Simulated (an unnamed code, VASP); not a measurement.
# Ta2NF2 in two plane-wave programs

Wanted: the spread between two codes on one cell, functional and k mesh. The cell is taken from a series of runs on this material, whose earlier steps may have relaxed, scaled, displaced or heated it; both programs get it as it stands.

Method: plane waves, with VASP 6.6.1 beside it; PBEsol, in the unnamed code.

### 1. Set-up

The cell holds 5 atoms: 1 N, 2 Ta and 2 F. Cell: a = 3.100 Å, b = 3.100 Å, c = 20.000 Å, α = 90.0°, β = 90.0°, γ = 120.0°. Vacuum lies along c.

Structure file:

```
N Ta F
1.0
     3.10000    0.00000    0.00000
    -1.55000    2.68468    0.00000
     0.00000    0.00000   20.00000
N Ta F
1 2 2
Cartesian
  0.0000 0.0000 10.0000
  0.0000 1.7898 11.2000
  1.5500 0.8949 8.8000
  1.5500 0.8949 12.3500
  0.0000 1.7898 7.6500
```

### 2. VASP: single point, PBEsol, pair 1

With cell and atoms fixed, the geometry can't cause a difference; cores, projectors, grids and the points listed under the comparison can.

Lines of VASP's logs that name or quote its potential files are left out.

INCAR

```
SYSTEM = Ta2NF2
PREC = Accurate
ENCUT = 520
EDIFF = 1E-06
NELM = 120
ISMEAR = 0
SIGMA = 0.1
LREAL = .FALSE.
ALGO = Normal
GGA = PS
NBANDS = 26
LASPH = .TRUE.
LORBIT = 11
LWAVE = .FALSE.
LCHARG = .FALSE.
ISIF = 2
LDIPOL = .TRUE.
IDIPOL = 3
DIPOL = 0.5 0.5 0.5
LVHAR = .TRUE.
GGA_COMPAT = .FALSE.
NELMDL = -8
KPAR = 2
```

POSCAR

```
Ta2NF2
1.0
    3.1000000000      0.0000000000      0.0000000000
   -1.5500000000      2.6846800000      0.0000000000
    0.0000000000      0.0000000000     20.0000000000
N Ta F
1 2 2
Direct
    0.0000000000      0.0000000000      0.5000000000
    0.3333333333      0.6666666667      0.5600000000
    0.6666666667      0.3333333333      0.4400000000
    0.6666666667      0.3333333333      0.6175000000
    0.3333333333      0.6666666667      0.3825000000
```

KPOINTS

```
Automatic mesh
0
Gamma
6 6 1
0 0 0
```

The projector-augmented-wave data sets are N, Ta_pv and F (PBE family, release 64).

Launch:

```console
mpirun -np 2 vasp_std
```

Numbers of over 12 decimals in the logs are rounded to 6 here.

Log:

```text
[banner, memory and clock lines left out]
running    2 mpi-ranks, on    1 nodes
 distrk:  each k-point on    1 cores,    2 groups
 distr:  one band on    1 cores,    1 groups

 POSCAR found type information on POSCAR N TaF
 POSCAR found :  3 types and       5 ions
|                                                                             |
|               ----> ADVICE to this user running VASP <----                  |
|                                                                             |
|     You enforced a specific xc type in the INCAR file but a different       |
|     [... a line on the potential file left out ...]
|     I HOPE YOU KNOW WHAT YOU ARE DOING!                                     |
|                                                                             |

 LDA part: xc-table for (Slater+PW92), standard interpolation
 POSCAR, INCAR and KPOINTS ok, starting setup
 FFT: planning ... GRIDC
 FFT: planning ... GRID_SOFT
 FFT: planning ... GRID
 WAVECAR not read
 entering main loop
       N       E                     dE             d eps       ncg     rms          rms(c)
DAV:   1     0.395363820085E+03    0.39536E+03   -0.22299E+04   420   0.137E+03
DAV:   2    -0.160684083773E+02   -0.41143E+03   -0.40522E+03   440   0.382E+02
DAV:   3    -0.484944242948E+02   -0.32426E+02   -0.31959E+02   454   0.105E+02
DAV:   4    -0.494263644682E+02   -0.93194E+00   -0.90244E+00   494   0.166E+01
DAV:   5    -0.494507548582E+02   -0.24390E-01   -0.23985E-01   472   0.226E+00
DAV:   6    -0.494521472542E+02   -0.13924E-02   -0.13824E-02   496   0.399E-01
DAV:   7    -0.494522281035E+02   -0.80849E-04   -0.80198E-04   464   0.740E-02
DAV:   8    -0.494522344167E+02   -0.63132E-05   -0.62712E-05   448   0.154E-02    0.334E+01
DAV:   9    -0.444720709971E+02    0.49802E+01   -0.34688E+01   486   0.355E+01    0.153E+01
DAV:  10    -0.442917893267E+02    0.18028E+00   -0.19232E+00   432   0.812E+00    0.698E+00
DAV:  11    -0.442385771128E+02    0.53212E-01   -0.23669E-01   480   0.288E+00    0.686E-01
DAV:  12    -0.442324828245E+02    0.60943E-02   -0.62091E-02   448   0.103E+00    0.269E-01
DAV:  13    -0.442316725090E+02    0.81032E-03   -0.11266E-02   472   0.581E-01    0.149E-01
DAV:  14    -0.442311160598E+02    0.55645E-03   -0.26140E-03   496   0.274E-01    0.520E-02
[...]
DAV:  18    -0.442326892433E+02   -0.64822E-04   -0.25916E-05   432   0.180E-02    0.511E-03
DAV:  19    -0.442327567987E+02   -0.67555E-04   -0.95440E-06   382   0.120E-02    0.324E-03
DAV:  20    -0.442327675014E+02   -0.10703E-04   -0.43316E-06   302   0.357E-03    0.119E-03
DAV:  21    -0.442327784122E+02   -0.10911E-04   -0.56893E-06   310   0.400E-03    0.106E-03
DAV:  22    -0.442327884176E+02   -0.10005E-04   -0.10357E-06   302   0.308E-03    0.701E-04
DAV:  23    -0.442327917296E+02   -0.33121E-05   -0.42911E-07   294   0.144E-03    0.624E-04
DAV:  24    -0.442327977371E+02   -0.60075E-05   -0.59469E-07   252   0.176E-03    0.268E-04
DAV:  25    -0.442327982406E+02   -0.50348E-06   -0.91338E-08   266   0.674E-04
   1 F= -.44232798E+02 E0= -.44222877E+02  d E =-.198421E-01
```

Parts of OUTCAR (step 2):

```text
ion  position               nearest neighbor table
   1  0.000  0.000  0.500-   2 2.15   3 2.15   3 2.15   2 2.15   3 2.15   2 2.15
   2  0.333  0.667  0.560-   4 2.13   4 2.13   4 2.13   1 2.15   1 2.15   1 2.15   3 2.99   3 2.99
                             3 2.99
   3  0.667  0.333  0.440-   5 2.13   5 2.13   5 2.13   1 2.15   1 2.15   1 2.15   2 2.99   2 2.99
                             2 2.99
   4  0.667  0.333  0.617-   2 2.13   2 2.13   2 2.13
   5  0.333  0.667  0.383-   3 2.13   3 2.13   3 2.13

  LATTYP: Found a hexagonal cell.
 ALAT       =     3.1000000000
 C/A-ratio  =     6.4516129032

 Subroutine GETGRP returns: Found 12 space group operations
 (whereof 12 operations were pure point group operations)

The static configuration has the point symmetry D_3d.

 Found      7 irreducible k-points:

   k-points           NKPTS =      7   k-points in BZ     NKDIM =      7   number of bands    NBANDS=     26

   dimension x,y,z NGX =    24 NGY =   24 NGZ =  150
   dimension x,y,z NGXF=    48 NGYF=   48 NGZF=  300

   ENCUT  =  520.0 eV  38.22 Ry    6.18 a.u.   5.76  5.76 37.19*2*pi/ulx,y,z

   NELECT =      41.0000    total number of electrons

 k-points in reciprocal lattice and weights: Automatic mesh
   0.00000000  0.00000000  0.00000000       0.028
   0.16666667  0.00000000  0.00000000       0.167
   0.33333333  0.00000000  0.00000000       0.167
   0.50000000  0.00000000  0.00000000       0.083
   0.16666667  0.16666667  0.00000000       0.167
   0.33333333  0.16666667  0.00000000       0.333
   0.33333333  0.33333333  0.00000000       0.056

 dipolmoment           0.000000      0.000000     -0.000000 electrons x Angstroem

 average (electrostatic) potential at core
       1 -70.4280       2 -43.3680       3 -43.3680       4 -83.0763       5 -83.0763

 E-fermi :   1.0898

 k-point     1 :       0.0000    0.0000    0.0000
  band No.  band energies     occupation
    ...
     19      -0.9073      2.00000
     20      -0.9073      2.00000
     21      -0.6268      2.00000
     22       0.6860      2.00000
     23       0.9303      1.97592
     24       1.6146      0.00000
     25       1.6146      0.00000
     26       2.1859      0.00000

 k-point     2 :       0.1667    0.0000    0.0000
  band No.  band energies     occupation
    ...
     18      -5.6764      2.00000
     19      -1.7805      2.00000
     20      -0.2846      2.00000
     21      -0.2011      2.00000
     22       1.0491      1.43532
     23       1.3344      0.00054
     24       1.8004      0.00000
     25       2.0418      0.00000
     26       2.2185      0.00000

 k-point     3 :       0.3333    0.0000    0.0000
  band No.  band energies     occupation
    ...
     17      -6.2404      2.00000
     18      -5.8133      2.00000
     19      -2.9642      2.00000
     20       0.7162      2.00000
     21       1.1070      0.80821
     22       1.4430      0.00000
     23       2.3629      0.00000
     24       2.7175      0.00000
     25       3.0142      0.00000
     26       3.3712      0.00000

  Total        4.9197583      4.9197629      2.0335657      0.0000000      0.0000000     -0.0000000
  in kB       47.3554683     47.3555123     19.5742246      0.0000000      0.0000000     -0.0000000
  external PRESSURE =      38.0950684 kB  Pullay stress =       0.0000000 kB

  energy-cutoff  :      520.00
  volume of cell :      166.45
      direct lattice vectors                 reciprocal lattice vectors
     3.100000000  0.000000000  0.000000000     0.322580645  0.186241936  0.000000000
    -1.550000000  2.684680000  0.000000000     0.000000000  0.372483871  0.000000000
     0.000000000  0.000000000 20.000000000     0.000000000  0.000000000  0.050000000

 POSITION                                       TOTAL-FORCE (eV/Angst)
 -----------------------------------------------------------------------------------
      0.00000      0.00000     10.00000        -0.000000      0.000000      0.000000
     -0.00000      1.78979     11.20000        -0.000000      0.000000     -4.436856
      1.55000      0.89489      8.80000        -0.000000     -0.000000      4.436856
      1.55000      0.89489     12.35000         0.000000      0.000000      2.726615
     -0.00000      1.78979      7.65000         0.000000     -0.000000     -2.726615
 -----------------------------------------------------------------------------------
    total drift:                                0.000000     -0.000000      0.000000

  FREE ENERGIE OF THE ION-ELECTRON SYSTEM (eV)
  ---------------------------------------------------
  free  energy   TOTEN  =       -44.2327982406 eV

  energy  without entropy=      -44.2129561061  energy(sigma->0) =      -44.22287717

 vacuum level on the upper side and lower side of the slab         3.608         3.608

 total charge
# of ion       s       p       d       tot
------------------------------------------
    1        1.223   2.538   0.000   3.761
    2        0.262   6.186   2.537   8.985
    3        0.262   6.186   2.537   8.985
    4        1.744   4.369   0.000   6.113
    5        1.744   4.369   0.000   6.113
--------------------------------------------------
tot          5.235  23.648   5.075  33.958

[... 3 further parts left out ...]
```

This run has no spin polarisation. Its electron count is odd, so without a moment it is a metal by construction.

### 3. The unnamed code: single point, PBEsol, pair 1

The unnamed code runs on its default PAW (the set named soft_2) files.

The same cell, functional, mesh and smearing now go to the unnamed code, which takes its cutoff from its data sets.

input.yaml

```yaml
crystal:
  lattice:
    - [3.1, 0.0, 0.0]
    - [-1.55, 2.68468, 0.0]
    - [0.0, 0.0, 20.0]
  atoms:
    - { symbol: "N", position: [0.0, 0.0, 0.5] }
    - { symbol: Ta, position: [0.333333, 0.666667, 0.56] }
    - { symbol: Ta, position: [0.666667, 0.333333, 0.44] }
    - { symbol: F, position: [0.666667, 0.333333, 0.6175] }
    - { symbol: F, position: [0.333333, 0.666667, 0.3825] }
  periodic: [true, true, false]
kpoints:
  mp_grid: { grid: [6, 6, 1] }
hamiltonian:
  xc: pbesol
scf:
  occupations: { method: gaussian, width: 0.1 }
output:
  forces: true
  stress: true
  eigenvalues: true
```

Launch:

```console
dft run input.yaml --threads 8 --pin off --max-ram 14336MiB --backend cpu --events-out ev --progress --plain --runs-dir out
```

Log:

```text
Warning: crystal.periodic: the lattice vector that does not repeat stood 0.000° off the slab's normal, 20.000 Å along it as the deck builds it. The run solves the slab on a vector along the normal, 33.200 Å long, with every atom where it was (on the deck's vector they left 15.30 Å outside them, and the widest stretch free of ions among them is 1.20 Å). A fractional position that the run reports is one of the run's ce [...]
Warning: the atoms were moved onto the symmetric positions of the space group found under crystal.symmetry.tolerance 1.0e-5 (fractional; no operation is sought that the atoms, as they stand in a round, miss by more than twice it, and no atom is moved by as much as it), and the run uses the moved positions. Before a round's move an operation carried an atom to 3.10e-6 Å from where it should land, the largest such dist [...]
crystal.periodic: the lattice vector that does not repeat stood 0.000° off the slab's normal, 20.000 Å along it as the deck builds it. The run solves the slab on a vector along the normal, 33.200 Å long, with every atom where it was (on the deck's vector they left 15.30 Å outside them, and the widest stretch free of ions among them is 1.20 Å). A fractional position that the run reports is one of the run's cell, which [...]
Engine: dft, aarch64-unknown-linux-gnu
Pseudopotentials: kind: paw
Pseudopotential: N, paw, valence charge 5, recommended cutoff 420 eV (normal), N.paw
Pseudopotential: Ta, paw, valence charge 13, recommended cutoff 420 eV (normal), Ta.paw
Pseudopotential: F, paw, valence charge 7, recommended cutoff 420 eV (normal), F.paw
Functional definition: PBEsol
  exchange = pbesol_x
  correlation = pbesol_c
Crystal: 5 atoms, lattice volume = 276.307 Å³
Basis set: ecut = 420 eV, 5403 PW (Γ), exchange–correlation on 48×48×450 points (8 copies of the dense FFT grid, shifted against one another)
Bands: 28, of which v1, the nominal top of the filled ones, is band 23 counted from 1 (22 counted from 0)
Symmetry: 12 space group operations
Space group: P-3m1 (ITA 164), of the structure as read, at distance tolerance 6.5e-5 Å
k-points: 7 of 36
Non-local potential: N, projectors of the file, l = 0: 2, l = 1: 2, l = 2: 1
Non-local potential: Ta, projectors of the file, l = 0: 3, l = 1: 2, l = 2: 2, l = 3: 1
Non-local potential: F, projectors of the file, l = 0: 2, l = 1: 2, l = 2: 1
PAW form: soft (Blöchl's): semilocal exchange-correlation on the pseudo side does not see the compensation charge
PAW frozen core: N, regenerated for the run's functional, and the local potential with it (the file was generated under x = pbe(κ = 0.804, μ = 0.219515), c = pbe(β = 0.066725))
PAW frozen core: Ta, regenerated for the run's functional, and the local potential with it (the file was generated under x = pbe(κ = 0.804, μ = 0.219515), c = pbe(β = 0.066725))
PAW frozen core: F, regenerated for the run's functional, and the local potential with it (the file was generated under x = pbe(κ = 0.804, μ = 0.219515), c = pbe(β = 0.066725))
PAW one-centre angular grid: N, 110 points (default); XC on 64 Gauss nodes
PAW one-centre angular grid: Ta, 590 points (default); XC on 64 Gauss nodes
PAW one-centre angular grid: F, 110 points (default); XC on 64 Gauss nodes
Initial density: superposition of atomic densities (neutral atoms: chi_scale 0, normalization atom), corrected by the library's trained network
Initial wavefunctions: pseudopotential atomic-orbital guess
Functional: x = pbesol(κ = 0.804, μ = 0.123457), c = pbesol(β = 0.046)
SCF iter   1: F=—  HF=-21593.473764 eV  |F-HF|=—  |Δ(HF+E_count)|=         —  Δρ=7.89e-3  dr2=1.84e-1  ethr=1.77e-3  ⟨swp⟩=11.9  Hψ=1440  notcnv=0
preconditioner: auto → LDOS  [insulator: Δε(μ)=0.145 eV  Ē_g=9.723 eV  σ=0.100 eV  W_gap=0.53  n_scr=20 (ndim 8)  ℏωp=11.2 eV  f_vac=0.775  D(μ)=4.39/eV (n_scr^D=16)  ε∞_Penn≈2.3  β→1.0]
SCF iter   2: F=—  HF=-21593.438118 eV  |F-HF|=—  |Δ(HF+E_count)|=   3.56e-2  Δρ=3.40e-3  dr2=2.75e-2  ethr=4.09e-4  ⟨swp⟩=3.1  Hψ=488  notcnv=0  defer=4
SCF iter   3: F=—  HF=-21593.437440 eV  |F-HF|=—  |Δ(HF+E_count)|=   6.78e-4  Δρ=1.54e-3  dr2=9.06e-3  ethr=6.10e-5  ⟨swp⟩=3.6  Hψ=460  notcnv=0  defer=4
SCF iter   4: F=—  HF=-21593.436918 eV  |F-HF|=—  |Δ(HF+E_count)|=   5.22e-4  Δρ=6.43e-4  dr2=2.77e-3  ethr=2.01e-5  ⟨swp⟩=2.7  Hψ=321  notcnv=0  defer=4
SCF iter   5: F=—  HF=-21593.436534 eV  |F-HF|=—  |Δ(HF+E_count)|=   3.84e-4  Δρ=1.69e-4  dr2=1.80e-4  ethr=6.16e-6  ⟨swp⟩=3.3  Hψ=371  notcnv=0  defer=4
SCF iter   6: F=—  HF=-21593.436523 eV  |F-HF|=—  |Δ(HF+E_count)|=   1.10e-5  Δρ=2.91e-5  dr2=1.02e-5  ethr=4.00e-7  ⟨swp⟩=3.4  Hψ=413  notcnv=0  defer=4
SCF iter   7: F=—  HF=-21593.436530 eV  |F-HF|=—  |Δ(HF+E_count)|=   6.81e-6  Δρ=1.21e-5  dr2=4.98e-7  ethr=2.27e-8  ⟨swp⟩=3.7  Hψ=419  notcnv=0  defer=4
SCF iter   8: F=-21593.436531 eV  HF=-21593.436531 eV  |F-HF|=5.00e-8  |Δ(HF+E_count)|=   9.41e-7  Δρ=3.59e-6  dr2=4.86e-8  ethr=2.22e-10  ⟨swp⟩=18.3  Hψ=1495  notcnv=0
SCF 1 converged in 8 iterations: F = -21593.436531 eV  dr2 = 4.86e-8
  greatest PAW one-centre occupation: 1.000 electrons in one spin orbital (limit 2), on the Ta atom at site 2 (counted from 0), in its partial waves of l = 0
SCF converged after 8 iterations
Free energy (F): -21593.436531 eV
Harris-Foulkes:  -21593.436531 eV  (|F-HF|=5.00e-8)
Internal energy: -21593.416815 eV  (E = F + TS)
E sigma→0 (E₀):  -21593.426673 eV
Entropy (-TS):   -0.019716 eV (-3.943 meV/atom)
Fermi energy:    -2.492341 eV
--- Per-component energies (eV) ---
  E_band       = -1153.570334
  E_kinetic    = 1288.606286
  E_local      = -142990.038335  (includes V_loc(G=0)·N_el)
  E_nonlocal   = 229.341937
  E_hartree    = 70695.546431
  E_xc         = -652.912156
  E_vxc        = -689.389271  (∫ρ·V_xc dr)
  E_paw        = -17056.607083  (= ΣΔE_a)
  E_vpaw       = -383.184035  (= ΣTr[D̂ρ^β])
  E_aug_tail   = 0.004630  (compensation charges beyond the density's cutoff)
  E_ewald      = 66892.101197
  E_core_change = 0.540277  (= ΣΔE_core)
  E_smearing   = -0.019716  (= −TS)
  E_closure    = -0.000000  (closes the sum)
  Σ components = -21593.436531   (vs F -21593.436531, Δ=0.00e0)
--- Forces (eV/Å), atoms counted from 1 ---
  atom   1  N     -0.00000000    -0.00000000     0.00000000
  atom   2  Ta     0.00000000    -0.00000000    -4.44612704
  atom   3  Ta     0.00000000     0.00000000     4.44612704
  atom   4  F      0.00000000     0.00000000     2.67047848
  atom   5  F     -0.00000000     0.00000000    -2.67047848
  max |Σ_I F_I| component: 9.25e-18 eV/Å
--- 2D stress c σ (N/m, compression-positive) ---
        8.893378       0.000000       0.000000
        0.000000       8.893378       0.000000
        0.000000       0.000000       0.000000
  P = ½ c Tr σ = 8.8934 N/m
--- Band table (eV; the first three rows and the last of 7) ---
  k-point 0: bands = [... 19 lower, -9.0276, -4.4757, -4.4757, -4.2019, -2.9060, -2.6614, -1.9622, -1.9622, ... 1 higher]
  k-point 1: bands = [... 19 lower, -9.2507, -5.3512, -3.8598, -3.7706, -2.5355, -2.2467, -1.7808, -1.5334, ... 1 higher]
  k-point 2: bands = [... 19 lower, -9.3889, -6.5355, -2.8657, -2.4723, -2.1287, -1.2107, -0.8688, -0.5556, ... 1 higher]
  k-point 6: bands = [... 19 lower, -9.9599, -4.0291, -3.4143, -3.4143, -1.8144, -1.1123, -1.1123, 0.8101, ... 1 higher]
```

It took 0.9 s on 8 threads of Arm Neoverse V2, shared host; peak memory 0.64 GiB.

The column dr2 measures how far the density is from self-consistency, as an energy; F and HF (Harris–Foulkes) agree once it is small.

### 4. Comparison

Known differences besides the potentials themselves: the unnamed code cuts the interaction across the vacuum, VASP repeats the sheet with a dipole correction (LDIPOL); the data sets hold 45 valence electrons in the unnamed code (on its default PAW (the set named soft_2) files) and 41 in VASP; the cutoff is 420 eV in the unnamed code and 520 eV in VASP; the unnamed code makes its cores anew for this functional, VASP keeps those of its PBE data sets. Total energies have different zeros and are not compared.

Forces (eV/Å; atoms numbered as in POSCAR):

| atom | unnamed code x, y, z | VASP x, y, z |
| --- | --- | --- |
| N1 | 0.000, 0.000, 0.000 | 0.000, 0.000, 0.000 |
| Ta2 | 0.000, 0.000, -4.446 | 0.000, 0.000, -4.437 |
| Ta3 | 0.000, 0.000, 4.446 | 0.000, 0.000, 4.437 |
| F4 | 0.000, 0.000, 2.670 | 0.000, 0.000, 2.727 |
| F5 | 0.000, 0.000, -2.670 | 0.000, 0.000, -2.727 |

The forces differ by 21 meV/Å r.m.s., which is 1.1 % of the r.m.s. force of 1.902 eV/Å (both taken over all components). Where the cell holds vacuum, a pressure given here is an average over it and none of the material.

(Part 1 of 2 ends here.)

[Lines on the potential files, build, host, timing and source positions are cut from VASP's logs without a mark.]

[Logs are printed without paths, hosts, clocks, repeated set-up lines and the standing remarks that a program may print on its own settings, such as how far it seeks lower states.]

[Hosts, paths, dates, database ids (printed as entryN), source tags and the programs' standing remarks are cut or masked in the printed files.]

[VASP runs that did not converge can be left out without a line of their own.]
